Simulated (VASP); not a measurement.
A convergence study with VASP on TiB2 (AlB2 type): one setting is varied, all else stays as given below, so the limit is that of these other settings. Each run relaxes cell and ions; the cell shown is the tightest run's result. The basis is that of the starting cell, so low cut-offs carry a Pulay error.

```
CELL_PARAMETERS angstrom
      1.51563    -2.62514     0.00000
      1.51563     2.62514     0.00000
      0.00000     0.00000     3.23065
ATOMIC_POSITIONS crystal
  Ti 0.00000 0.00000 0.00000
  B  0.33333 0.66667 0.50000
  B  0.66667 0.33333 0.50000
```

These are PBE GGA, VASP's PBE PAW potentials (set 64) (plane waves; VASP) values and carry that method's errors. The tightest run used: 800 eV cut-off, 10×10×8 Γ-centred mesh, first-order Methfessel-Paxton smearing of 0.10 eV, potentials Ti_sv B.

The reference is ENCUT = 800. Differences are given as magnitudes; at every lower cut-off the relaxed volume is smaller than the reference.

Task: Of the settings ENCUT = 250; ENCUT = 300; ENCUT = 350; ENCUT = 400; ENCUT = 450; ENCUT = 500; ENCUT = 550; ENCUT = 600; ENCUT = 650; ENCUT = 700; ENCUT = 750; ENCUT = 800, which is the lowest that keeps the difference from the reference in relaxed volume (Å³/atom) within 0.1 from there on?

Result: ENCUT = 300.
```csv
setting,difference in relaxed volume (Å³/atom)
ENCUT = 250,0.224
ENCUT = 300,0.050
ENCUT = 350,0.023
ENCUT = 400,0.013
ENCUT = 450,0.005
ENCUT = 500,0.002
ENCUT = 550,0.002
ENCUT = 600,0.003
ENCUT = 650,0.002
ENCUT = 700,0.001
ENCUT = 750,0.001
ENCUT = 800,0.000
```

Left out are rungs that failed or repeat a setting and relaxations that didn't move; long series are thinned to 24 rows.

The compound is TiB2 in the AlB2 type structure.
